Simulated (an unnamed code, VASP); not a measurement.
**GeSe2: VASP beside the unnamed code**

Wanted: the spread between two codes on one cell, functional and k mesh. The cell is taken from a series of runs on this material, whose earlier steps may have relaxed, scaled, displaced or heated it; both programs get it as it stands.

Main program and level: unnamed code; plane waves, with VASP 6.6.1 beside it; PBE.

**1. The structure**

The cell holds 3 atoms: 1 Ge and 2 Se. Cell: a = 3.534 Å, b = 3.534 Å, c = 30.460 Å, α = 90.0°, β = 90.0°, γ = 120.0°. Vacuum lies along c.

Structure file:

```cif
data_structure
_symmetry_space_group_name_H-M 'P 1'
_symmetry_Int_Tables_number 1
_cell_length_a 3.5341
_cell_length_b 3.5341
_cell_length_c 30.4600
_cell_angle_alpha 90.000
_cell_angle_beta 90.000
_cell_angle_gamma 120.000
_cell_volume 329.48
loop_
_atom_site_label
_atom_site_type_symbol
_atom_site_fract_x
_atom_site_fract_y
_atom_site_fract_z
_atom_site_occupancy
Ge1 Ge 0.33333 0.66667 0.32830 1
Se2 Se 0.66667 0.33333 0.38364 1
Se3 Se 0.66667 0.33333 0.27296 1
```

**2. VASP: zone-centre phonons, PBE**

Second derivatives magnify differences that forces hide, and they need a tight electronic threshold.

Lines of VASP's logs that name or quote its potential files are left out.

INCAR reads:

```
SYSTEM = GeSe2
PREC = Accurate
ENCUT = 500
EDIFF = 1E-08
NELM = 120
ISMEAR = 1
SIGMA = 0.2
LREAL = .FALSE.
ALGO = Normal
GGA = PE
NBANDS = 19
LORBIT = 11
LWAVE = .FALSE.
LCHARG = .FALSE.
ISIF = 2
IBRION = 8
LASPH = .TRUE.
GGA_COMPAT = .FALSE.
NELMDL = -8
KPAR = 2
```

POSCAR reads:

```
GeSe2
1.0
    3.5341328992      0.0000000000      0.0000000000
   -1.7670664496      3.0606488711      0.0000000000
    0.0000000000      0.0000000000     30.4600000000
Ge Se
1 2
Direct
    0.3333333333      0.6666666667      0.3282994091
    0.6666666666      0.3333333334      0.3836375170
    0.6666666666      0.3333333334      0.2729613013
```

KPOINTS reads:

```
Automatic mesh
0
Gamma
15 15 1
0 0 0
```

PAW data sets: Ge_d and Se (PBE family, release 64).

The run is started by

```bash
$ mpirun -np 2 vasp_std
```

Numbers of over 12 decimals in the logs are rounded to 6 here.

Output:

```text
[banner, memory and clock lines left out]
running    2 mpi-ranks, on    1 nodes
 distrk:  each k-point on    1 cores,    2 groups
 distr:  one band on    1 cores,    1 groups

 POSCAR found type information on POSCAR GeSe
 POSCAR found :  2 types and       3 ions
 LDA part: xc-table for (Slater+PW92), standard interpolation
 POSCAR, INCAR and KPOINTS ok, starting setup
 FFT: planning ... GRIDC
 FFT: planning ... GRID_SOFT
 FFT: planning ... GRID
 WAVECAR not read
 entering main loop
       N       E                     dE             d eps       ncg     rms          rms(c)
DAV:   1     0.182916978591E+03    0.18292E+03   -0.10830E+04  1146   0.118E+03
DAV:   2     0.135181950436E+02   -0.16940E+03   -0.16437E+03  1384   0.232E+02
DAV:   3    -0.103358003060E+02   -0.23854E+02   -0.23665E+02  1394   0.104E+02
DAV:   4    -0.111435799844E+02   -0.80778E+00   -0.79892E+00  1401   0.242E+01
DAV:   5    -0.111764659871E+02   -0.32886E-01   -0.32883E-01  1511   0.469E+00
DAV:   6    -0.111768949058E+02   -0.42892E-03   -0.42891E-03  1494   0.447E-01
DAV:   7    -0.111769175301E+02   -0.22624E-04   -0.22624E-04  1565   0.106E-01
DAV:   8    -0.111769179869E+02   -0.45679E-06   -0.45679E-06  1492   0.120E-02    0.428E+00
DAV:   9    -0.110452578276E+02    0.13166E+00   -0.29236E-01  1517   0.568E+00    0.266E+00
DAV:  10    -0.110264966385E+02    0.18761E-01   -0.11935E-01  1119   0.178E+00    0.294E-01
DAV:  11    -0.110263559592E+02    0.14068E-03   -0.96948E-03  1169   0.822E-01    0.184E-01
DAV:  12    -0.110263272686E+02    0.28691E-04   -0.69239E-04  1259   0.174E-01    0.739E-02
DAV:  13    -0.110263602331E+02   -0.32965E-04   -0.25527E-04  1299   0.102E-01    0.256E-02
DAV:  14    -0.110263959792E+02   -0.35746E-04   -0.52986E-05  1141   0.500E-02    0.120E-02
[...]
DAV:  20    -0.110265570332E+02   -0.68869E-05   -0.12575E-07  1098   0.154E-03    0.555E-04
DAV:  21    -0.110265592034E+02   -0.21702E-05   -0.23805E-08  1151   0.986E-04    0.278E-04
DAV:  22    -0.110265605236E+02   -0.13202E-05   -0.21610E-08  1032   0.437E-04    0.141E-04
DAV:  23    -0.110265609800E+02   -0.45637E-06   -0.69511E-09  1121   0.343E-04    0.130E-04
DAV:  24    -0.110265614944E+02   -0.51442E-06   -0.43714E-09   925   0.240E-04    0.369E-05
DAV:  25    -0.110265616087E+02   -0.11428E-06    0.11548E-09  1116   0.125E-04    0.540E-05
DAV:  26    -0.110265617082E+02   -0.99490E-07    0.10520E-09   987   0.110E-04    0.124E-05
DAV:  27    -0.110265617155E+02   -0.73182E-08    0.17731E-09   903   0.489E-05
   1 F= -.11026562E+02 E0= -.11028639E+02  d E =0.623103E-02
 Linear response reoptimize wavefunctions to high precision
DAV:   1    -0.110265617211E+02   -0.55588E-08    0.17763E-09   997   0.372E-05
DAV:   2    -0.110265617211E+02    0.36380E-11    0.17930E-09   707   0.217E-05
DAV:   3    -0.110265617211E+02   -0.18190E-10    0.17959E-09   690   0.151E-05
 Linear response DOF=           4
 Linear response progress:
  Degree of freedom:   1/  4
       N       E                     dE             d eps       ncg     rms          rms(c)
RMM:   1    -0.183376801175E+00   -0.18338E+00    0.66224E+00  4867   0.538E+01
RMM:   2    -0.189270433661E+00   -0.58936E-02   -0.10012E-02  7973   0.736E-01    0.520E-02
RMM:   3    -0.189206730129E+00    0.63704E-04   -0.59980E-04  8404   0.216E-01    0.320E-02
RMM:   4    -0.188943241928E+00    0.26349E-03   -0.75242E-05  8552   0.906E-02    0.322E-03
RMM:   5    -0.188946953226E+00   -0.37113E-05   -0.10403E-05  9124   0.344E-02    0.171E-03
RMM:   6    -0.188957562560E+00   -0.10609E-04   -0.21222E-06  9287   0.135E-02    0.524E-04
RMM:   7    -0.188961105622E+00   -0.35431E-05   -0.38446E-07  9390   0.505E-03    0.225E-04
RMM:   8    -0.188961490503E+00   -0.38488E-06   -0.25941E-07  9310   0.227E-03    0.363E-05
RMM:   9    -0.188961798637E+00   -0.30813E-06   -0.21807E-07  9569   0.923E-04    0.244E-05
RMM:  10    -0.188961889913E+00   -0.91276E-07   -0.12003E-07  9421   0.439E-04    0.625E-06
RMM:  11    -0.188961969699E+00   -0.79786E-07   -0.96673E-08  9815   0.212E-04    0.484E-06
RMM:  12    -0.188962047609E+00   -0.77910E-07   -0.54815E-08  9786   0.110E-04    0.254E-06
RMM:  13    -0.188962009447E+00    0.38162E-07   -0.38430E-08  9269   0.598E-05    0.274E-06
RMM:  14    -0.188962034382E+00   -0.24935E-07   -0.27210E-08  9078   0.338E-05    0.950E-07
RMM:  15    -0.188962034285E+00    0.96746E-10   -0.17384E-08  6909   0.205E-05    0.126E-06
 first order change of Fermi-energy  -0.23410E-04
 force on displaced ion       1 direction 1 :  -3.118  -0.000   0.000
 Linear response progress:
  Degree of freedom:   2/  4
       N       E                     dE             d eps       ncg     rms          rms(c)
RMM:   1    -0.210350891845E+00   -0.21035E+00    0.63067E+00  1183   0.544E+01
RMM:   2    -0.216079233443E+00   -0.57283E-02   -0.11630E-02  1842   0.759E-01    0.106E-01
RMM:   3    -0.215832330739E+00    0.24690E-03   -0.79492E-04  1978   0.244E-01    0.722E-02
RMM:   4    -0.215663152566E+00    0.16918E-03   -0.23955E-04  2061   0.110E-01    0.400E-02
RMM:   5    -0.215462342830E+00    0.20081E-03   -0.63460E-05  2053   0.624E-02    0.876E-03
RMM:   6    -0.215474404098E+00   -0.12061E-04   -0.57072E-06  2239   0.220E-02    0.366E-03
RMM:   7    -0.215508123848E+00   -0.33720E-04    0.11207E-06  2160   0.870E-03    0.906E-04
RMM:   8    -0.215508915126E+00   -0.79128E-06   -0.28826E-07  2162   0.407E-03    0.471E-04
RMM:   9    -0.215511190214E+00   -0.22751E-05    0.78291E-08  2224   0.199E-03    0.127E-04
RMM:  10    -0.215512293867E+00   -0.11037E-05    0.44442E-07  2220   0.109E-03    0.728E-05
RMM:  11    -0.215512412694E+00   -0.11883E-06    0.37769E-07  2174   0.666E-04    0.528E-05
RMM:  12    -0.215512427540E+00   -0.14846E-07    0.97770E-08  2205   0.447E-04    0.166E-05
RMM:  13    -0.215512256346E+00    0.17119E-06    0.11639E-07  2239   0.265E-04    0.165E-05
RMM:  14    -0.215512382521E+00   -0.12617E-06    0.52235E-09  2293   0.163E-04    0.708E-06
RMM:  15    -0.215512454097E+00   -0.71576E-07   -0.25637E-08  2207   0.140E-04    0.396E-06
RMM:  16    -0.215512486214E+00   -0.32117E-07   -0.29191E-08  2246   0.810E-05    0.270E-06
RMM:  17    -0.215512510304E+00   -0.24090E-07   -0.20797E-08  2273   0.512E-05    0.157E-06
RMM:  18    -0.215512507069E+00    0.32353E-08   -0.15452E-08  2228   0.355E-05    0.106E-06
 first order change of Fermi-energy   0.11195E-02
 force on displaced ion       1 direction 3 :  -0.000   0.000  -5.358
 Linear response progress:
  Degree of freedom:   3/  4
       N       E                     dE             d eps       ncg     rms          rms(c)
RMM:   1    -0.742786945235E-01   -0.74279E-01    0.45883E-02  9590   0.128E+00
RMM:   2    -0.741163403212E-01    0.16235E-03   -0.38310E-03  7492   0.326E-01    0.846E-02
RMM:   3    -0.743477521309E-01   -0.23141E-03   -0.15852E-04  7770   0.725E-02    0.452E-02
RMM:   4    -0.746552910269E-01   -0.30754E-03   -0.46662E-05  8496   0.412E-02    0.624E-03
RMM:   5    -0.746623395690E-01   -0.70485E-05   -0.18227E-06  8827   0.878E-03    0.206E-03
RMM:   6    -0.746593847816E-01    0.29548E-05   -0.16530E-07  8833   0.246E-03    0.859E-04
RMM:   7    -0.746642627984E-01   -0.48780E-05   -0.24499E-07  8912   0.988E-04    0.177E-04
RMM:   8    -0.746653077114E-01   -0.10449E-05   -0.62762E-08  8977   0.300E-04    0.813E-05
RMM:   9    -0.746655408735E-01   -0.23316E-06   -0.17856E-08  8912   0.111E-04    0.404E-05
RMM:  10    -0.746654363637E-01    0.10451E-06   -0.16897E-08  8742   0.806E-05    0.114E-05
RMM:  11    -0.746655034366E-01   -0.67073E-07   -0.17017E-08  9300   0.215E-05    0.522E-06
RMM:  12    -0.746655491402E-01   -0.45704E-07   -0.64859E-09  8722   0.108E-05    0.861E-07
RMM:  13    -0.746655497616E-01   -0.62146E-09   -0.16601E-09  7653   0.257E-06    0.335E-07
 first order change of Fermi-energy  -0.10821E-04
 force on displaced ion       2 direction 1 :   0.326   0.002  -0.001
 Linear response progress:
  Degree of freedom:   4/  4
       N       E                     dE             d eps       ncg     rms          rms(c)
RMM:   1    -0.122427698288E+00   -0.12243E+00    0.58700E-02  2135   0.150E+00
RMM:   2    -0.120541480693E+00    0.18862E-02   -0.60412E-03  1921   0.364E-01    0.904E-02
RMM:   3    -0.120553537190E+00   -0.12056E-04   -0.14850E-04  2001   0.686E-02    0.538E-02
RMM:   4    -0.120574927974E+00   -0.21391E-04   -0.95871E-05  2008   0.375E-02    0.376E-02
RMM:   5    -0.120573990823E+00    0.93715E-06   -0.22215E-05  2044   0.225E-02    0.756E-03
RMM:   6    -0.120589435853E+00   -0.15445E-04   -0.81888E-07  1947   0.697E-03    0.252E-03
RMM:   7    -0.120590032497E+00   -0.59664E-06   -0.31396E-07  2073   0.293E-03    0.515E-04
RMM:   8    -0.120590243703E+00   -0.21121E-06   -0.73490E-08  1964   0.158E-03    0.295E-04
RMM:   9    -0.120592042046E+00   -0.17983E-05   -0.84101E-08  2104   0.866E-04    0.147E-04
RMM:  10    -0.120593525375E+00   -0.14833E-05   -0.54393E-08  1992   0.633E-04    0.908E-05
RMM:  11    -0.120594405069E+00   -0.87969E-06   -0.37093E-08  2091   0.400E-04    0.583E-05
RMM:  12    -0.120594735983E+00   -0.33091E-06   -0.84324E-09  2043   0.269E-04    0.262E-05
RMM:  13    -0.120594809145E+00   -0.73162E-07    0.47285E-08  2171   0.146E-04    0.147E-05
RMM:  14    -0.120594808789E+00    0.35548E-09   -0.28175E-08  2195   0.868E-05    0.723E-06
 first order change of Fermi-energy  -0.30046E+00
 force on displaced ion       2 direction 3 :   0.000  -0.000  -6.162
 Linear response finished
```

Parts of OUTCAR (step 2):

```text
ion  position               nearest neighbor table
   1  0.333  0.667  0.328-   3 2.65   3 2.65   3 2.65   2 2.65   2 2.65   2 2.65
   2  0.667  0.333  0.384-   1 2.65   1 2.65   1 2.65
   3  0.667  0.333  0.273-   1 2.65   1 2.65   1 2.65

  LATTYP: Found a hexagonal cell.
 ALAT       =     3.5341328992
 C/A-ratio  =     8.6188043486

 Subroutine GETGRP returns: Found 12 space group operations
 (whereof  6 operations were pure point group operations)

The static configuration has the point symmetry C_3v.
 The point group associated with its full space group is D_3h.

 Found     27 irreducible k-points:

   k-points           NKPTS =     27   k-points in BZ     NKDIM =     27   number of bands    NBANDS=     19

   dimension x,y,z NGX =    28 NGY =   28 NGZ =  224
   dimension x,y,z NGXF=    56 NGYF=   56 NGZF=  448

   ENCUT  =  500.0 eV  36.75 Ry    6.06 a.u.   6.44  6.44 55.54*2*pi/ulx,y,z

   NELECT =      26.0000    total number of electrons

 k-points in reciprocal lattice and weights: Automatic mesh
   0.00000000  0.00000000  0.00000000       0.004
   0.06666667  0.00000000  0.00000000       0.027
   0.13333333  0.00000000  0.00000000       0.027
   0.20000000  0.00000000  0.00000000       0.027
   0.26666667  0.00000000  0.00000000       0.027
   0.33333333  0.00000000  0.00000000       0.027
   0.40000000  0.00000000  0.00000000       0.027
   0.46666667  0.00000000  0.00000000       0.027
   0.06666667  0.06666667  0.00000000       0.027
[...]
0.33333333  0.26666667  0.00000000       0.053
   0.33333333  0.33333333  0.00000000       0.009

 average (electrostatic) potential at core
       1 -83.1671       2 -61.7216       3 -61.7216

  Total        0.0184822      0.0184822      0.0361624      0.0000000      0.0000000      0.0000000
  in kB        0.0898746      0.0898746      0.1758497      0.0000000      0.0000000      0.0000000
  external PRESSURE =       0.1185330 kB  Pullay stress =       0.0000000 kB

  energy-cutoff  :      500.00
  volume of cell :      329.48
      direct lattice vectors                 reciprocal lattice vectors
     3.534132899  0.000000000  0.000000000     0.282954837  0.163364052  0.000000000
    -1.767066450  3.060648871  0.000000000     0.000000000  0.326728103  0.000000000
     0.000000000  0.000000000 30.460000000     0.000000000  0.000000000  0.032829941

 POSITION                                       TOTAL-FORCE (eV/Angst)
 -----------------------------------------------------------------------------------
     -0.00000      2.04043     10.00000        -0.000000      0.000000      0.000000
      1.76707      1.02022     11.68560         0.000000     -0.000000      0.015937
      1.76707      1.02022      8.31440         0.000000     -0.000000     -0.015937
 -----------------------------------------------------------------------------------
    total drift:                               -0.000002      0.000001     -0.000153

 Eigenvectors and eigenvalues of the dynamical matrix
 ----------------------------------------------------

   1 f  =    5.449414 THz    34.239678 2PiTHz  181.772883 cm-1    22.536955 meV
             X         Y         Z           dx          dy          dz
     -0.000000  2.040433 10.000000     0.000000    0.000000   -0.000000
      1.767066  1.020216 11.685599    -0.000000   -0.000000   -0.707107
      1.767066  1.020216  8.314401    -0.000000   -0.000000    0.707107

   2 f  =    5.146007 THz    32.333315 2PiTHz  171.652312 cm-1    21.282165 meV
             X         Y         Z           dx          dy          dz
     -0.000000  2.040433 10.000000     0.000000    0.000000    0.825227
      1.767066  1.020216 11.685599    -0.000000   -0.000000   -0.399374
      1.767066  1.020216  8.314401    -0.000000    0.000000   -0.399374

   3 f  =    3.931491 THz    24.702288 2PiTHz  131.140430 cm-1    16.259334 meV
             X         Y         Z           dx          dy          dz
     -0.000000  2.040433 10.000000     0.000004    0.824077   -0.000000
      1.767066  1.020216 11.685599    -0.000002   -0.400560   -0.000000
      1.767066  1.020216  8.314401    -0.000002   -0.400560   -0.000000

   4 f  =    3.931491 THz    24.702288 2PiTHz  131.140430 cm-1    16.259334 meV
             X         Y         Z           dx          dy          dz
     -0.000000  2.040433 10.000000    -0.824077    0.000004    0.000000
      1.767066  1.020216 11.685599     0.400560   -0.000002   -0.000000
      1.767066  1.020216  8.314401     0.400560   -0.000002   -0.000000

   5 f/i=    0.022285 THz     0.140018 2PiTHz    0.743334 cm-1     0.092162 meV
             X         Y         Z           dx          dy          dz
     -0.000000  2.040433 10.000000    -0.000000    0.000000    0.564801
      1.767066  1.020216 11.685599    -0.000000    0.000000    0.583524
      1.767066  1.020216  8.314401    -0.000000    0.000000    0.583524

   6 f/i=    0.025021 THz     0.157211 2PiTHz    0.834608 cm-1     0.103478 meV
             X         Y         Z           dx          dy          dz
     -0.000000  2.040433 10.000000    -0.565052    0.040171   -0.000000
      1.767066  1.020216 11.685599    -0.581243    0.041322   -0.000000
      1.767066  1.020216  8.314401    -0.581243    0.041322   -0.000000

   7 f/i=    0.025021 THz     0.157211 2PiTHz    0.834608 cm-1     0.103478 meV
             X         Y         Z           dx          dy          dz
     -0.000000  2.040433 10.000000    -0.040171   -0.565052    0.000000
      1.767066  1.020216 11.685599    -0.041322   -0.581243    0.000000
      1.767066  1.020216  8.314401    -0.041322   -0.581243    0.000000

   8 f/i=    2.641721 THz    16.598424 2PiTHz   88.118335 cm-1    10.925276 meV
             X         Y         Z           dx          dy          dz
     -0.000000  2.040433 10.000000     0.000000    0.000000    0.000000
      1.767066  1.020216 11.685599    -0.707107    0.000002   -0.000000
      1.767066  1.020216  8.314401     0.707107   -0.000002    0.000000

   9 f/i=    2.641721 THz    16.598424 2PiTHz   88.118335 cm-1    10.925276 meV
             X         Y         Z           dx          dy          dz
     -0.000000  2.040433 10.000000     0.000000    0.000000    0.000000
      1.767066  1.020216 11.685599     0.000002    0.707107   -0.000000
      1.767066  1.020216  8.314401    -0.000002   -0.707107    0.000000

 ELASTIC MODULI CONTR FROM IONIC RELAXATION (kBar)
 Direction    XX          YY          ZZ          XY          YZ          ZX
 --------------------------------------------------------------------------------
 XX         -12.4363    -11.3389    -55.9276     -0.0000      0.0000      0.0000
 YY         -11.3389    -12.4363    -55.9276      0.0000     -0.0000      0.0000
 ZZ         -55.9276    -55.9276   -263.1234     -0.0000     -0.0000      0.0000
 XY          -0.0000      0.0000     -0.0000     -0.5487     -0.0000      0.0000
 YZ           0.0000     -0.0000     -0.0000     -0.0000     -0.0000      0.0000
 ZX           0.0000      0.0000      0.0000      0.0000      0.0000      0.0000
 --------------------------------------------------------------------------------
```

[end of part 1 of 2]

[Lines on the potential files, build, host, timing and source positions are cut from VASP's logs without a mark.]

[Logs are printed without paths, hosts, clocks, repeated set-up lines and the standing remarks that a program may print on its own settings, such as how far it seeks lower states.]

[Hosts, paths, dates, database ids (printed as entryN), source tags and the programs' standing remarks are cut or masked in the printed files.]

[VASP runs that did not converge can be left out without a line of their own.]
